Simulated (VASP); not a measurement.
Data:

```yaml
crystal:
  lattice:
    - [0.00000, 2.87119, 2.87119]
    - [2.87119, 0.00000, 2.87119]
    - [2.87119, 2.87119, 0.00000]
  atoms:
    - { symbol: Sn, position: [0.50000, 0.50000, 0.50000] }
    - { symbol: S, position: [0.00000, 0.00000, 0.00000] }
```

These are PBEsol GGA, VASP's PBE PAW potentials (set 64) (plane waves; VASP 6.6.1) values and carry that method's errors. Run with 530 eV cut-off, 7×7×7 Γ-centred mesh, Gaussian smearing of 0.050 eV, potentials Sn_d S.

Give the elastic stiffness tensor with the ions relaxed (GPa, in the frame of the cell).

|  | xx | yy | zz | yz | xz | xy |
|---|---|---|---|---|---|---|
| xx | 153 | 16.7 | 16.7 | 0.0 | 0.0 | 0.0 |
| yy | 16.7 | 153 | 16.7 | 0.0 | 0.0 | 0.0 |
| zz | 16.7 | 16.7 | 153 | 0.0 | 0.0 | 0.0 |
| yz | 0.0 | 0.0 | 0.0 | 19.5 | 0.0 | 0.0 |
| xz | 0.0 | 0.0 | 0.0 | 0.0 | 19.5 | 0.0 |
| xy | 0.0 | 0.0 | 0.0 | 0.0 | 0.0 | 19.5 |

Estimate the Hill bulk modulus, Hill shear modulus, Young's modulus, Poisson's ratio.

```json
{
  "hill_bulk_modulus": "62.3 GPa",
  "hill_shear_modulus": "33.2 GPa",
  "Young's modulus": "84.5 GPa",
  "Poisson's ratio": "0.274"
}
```

The structure comes from a computed database's SnS entry (Fm-3m); how it stands against other phases isn't given here. It was relaxed first.
